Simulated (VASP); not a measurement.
```
HfO2
1.0
    0.00000     2.51046     2.51046
    2.51046     0.00000     2.51046
    2.51046     2.51046     0.00000
Hf O
1 2
Direct
  0.99502   0.99502   0.00498
  0.25000   0.25000   0.25000
  0.75000   0.75000   0.75000
```

Level of theory: PBEsol GGA, VASP's PBE PAW potentials (set 64) (plane waves; VASP). Numerical set-up: 600 eV cut-off, 8×8×8 Γ-centred mesh, Gaussian smearing of 0.050 eV, potentials Hf_pv O.

Q: Give the force on each atom (eV/Å).

A: 
```
atom     Fx     Fy      Fz
----  -----  -----  ------
Hf1   0.000  0.000   0.153
O2    0.000  0.000  -0.076
O3    0.000  0.000  -0.076
```

Q: Give the stress tensor in GPa (positive for a compressed cell).

A: 
```
-0.26   0.00   0.00
 0.00  -0.26   0.00
 0.00   0.00  -0.27
```
The pressure is its mean diagonal, -0.27 GPa.

The compound is HfO2 in the fluorite structure, the high-temperature cubic form, which is unstable at 0 K; the monoclinic form is the stable one. This cell was strained or had an atom moved on purpose.
